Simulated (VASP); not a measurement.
# PmO: single point with PBE

Crystal: PmO.

```xyz
2
Lattice="3.1559 0.0000 0.0000 -1.5780 2.7331 0.0000 0.0000 0.0000 3.0800" Properties=species:S:1:pos:R:3 pbc="T T T"
Pm    0.0000    0.0000    0.0000
O     1.5780    0.9110    1.5400
```

The cell comes from a database or a generator and needn't be the stable form of this composition.

```yaml
Program: VASP 6.6.1
Task: single point
Functional: PBE
Potentials_or_basis: VASP PAW PBE potentials, release 64 (Pm, O)
Cutoff: 520 eV
k_mesh: 7 × 7 × 6
Occupations: gaussian, width 0.05 eV
Spin: collinear spin, ferromagnetic start
Starting_moments: "[4.0, 0.0] μB"
Further_INCAR_settings: ALGO = Normal; EDIFF = 1e-06
```

```yaml
Pressure: 30.4 GPa
Band_gap_on_the_k_mesh: none (metal or under the smearing width)
Net_moment: 4.91 μB per cell
Site_moments: Pm +4.54; O -0.07 μB
Valence_electrons_inside_the_program's_atomic_spheres: Pm 12.68; O 5.05
```

Stress tensor (GPa, compression positive):
```
32.54  0.00  0.00
 0.00 32.54  0.00
 0.00  0.00 25.99
```

Levels at points of the mesh, in eV from the Fermi level:
Spin up:
```
           k point  band 9  band 10  band 11  band 12  band 13  band 14  band 15  band 16
(0.00, 0.00, 0.00)   -2.13    -0.89    -0.28    -0.28    -0.08     0.05     0.05     0.06
(0.00, 0.00, 0.50)   -0.84    -0.71    -0.07     0.06     0.06     0.35     0.35     2.19
```
Spin down:
| k point | band 5 | band 6 | band 7 | band 8 | band 9 | band 10 | band 11 | band 12 |
| --- | --- | --- | --- | --- | --- | --- | --- | --- |
| (0.00, 0.00, 0.00) | -16.56 | -4.76 | -4.76 | -3.73 | -0.72 | 1.22 | 2.70 | 2.70 |
| (0.00, 0.00, 0.50) | -15.06 | -6.48 | -4.85 | -4.85 | 1.71 | 2.68 | 3.19 | 3.19 |

Wall time 19 s on 1 thread of Intel(R) Xeon(R) 6975P-C (Granite Rapids), on a shared host, peak memory 0.17 GiB.

Caveat: the magnetic or orbital state may not be the lowest; the pressure on the cell as given is tens of GPa; spin-orbit coupling is left out, which moves the levels of the heavy elements; without U or exact exchange the f levels are misplaced, which can close gaps and shift moments and volumes. The state reached can hang on the start; a lower one may exist.
